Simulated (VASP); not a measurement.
Level of theory: LDA (Ceperley-Alder, Perdew-Zunger), VASP's LDA PAW potentials (set 64) (plane waves; VASP).

The input files of a VASP run:

File POSCAR:
```
CoPt
1.0
  2.6634356666   0.0000000000   0.0000000000
  0.0000000000   2.6634356666   0.0000000000
  0.0000000000   0.0000000000   3.6547738994
Co Pt
1 1
Direct
  0.0000000000   0.0000000000   0.0000000000
  0.5000000000   0.5000000000   0.5000000000
```

KPOINTS:
```
K-points
0
gamma
  14 14 10
```

### INCAR
```
ALGO=Normal
EDIFF=1E-7
EDIFFG=-0.01
ENCUT=520
IBRION=2
ISIF=4
ISMEAR=1
ISPIN=2
LASPH=.TRUE.
LCHARG=.FALSE.
LMAXMIX=6
LORBIT=10
LREAL=.FALSE.
LWAVE=.FALSE.
MAGMOM=1.7 0.4
NELM=100
NSW=30
PREC=Accurate
SIGMA=0.1
SYSTEM=CoPt
```

POTCAR, in this order: Co Pt (LDA.64 set). Program: vasp_std.

Unless said otherwise, spin-orbit coupling is left out, though it shifts the bands of the heavy elements here.

What does the run give for the energy per atom (σ→0), cell moment, band gap (on the k-mesh)?

The energy per atom (σ→0) is -757.7 kJ/mol of atoms and the cell moment is 2.09 μB. The band gap (on the k-mesh) is none (metal, semimetal or under 0.01 eV).

OSZICAR:
```
...
       N       E                     dE             d eps       ncg     rms          rms(c)
DAV:   1    -0.157068129524E+02   -0.94365E-04   -0.42787E-03 12816   0.579E-01    0.678E-02
DAV:   2    -0.157068239624E+02   -0.11010E-04   -0.33660E-04 14868   0.548E-01    0.110E-01
DAV:   3    -0.157067434029E+02    0.80559E-04   -0.23361E-04 14450   0.471E-01    0.313E-02
DAV:   4    -0.157067301714E+02    0.13231E-04   -0.29046E-05 16784   0.847E-02    0.920E-03
DAV:   5    -0.157067297725E+02    0.39890E-06   -0.25594E-06 15536   0.202E-02    0.498E-03
DAV:   6    -0.157067297696E+02    0.29802E-08   -0.29702E-07  7160   0.644E-03
   3 F= -.15706730E+02 E0= -.15706760E+02  d E =-.157183E-03  mag=     2.0941
```

The compound is CoPt in the L1_0 structure. This cell is one point of a volume scan, at 1.03 of the reference volume. Symmetry was kept, so distortions that lower it aren't found.
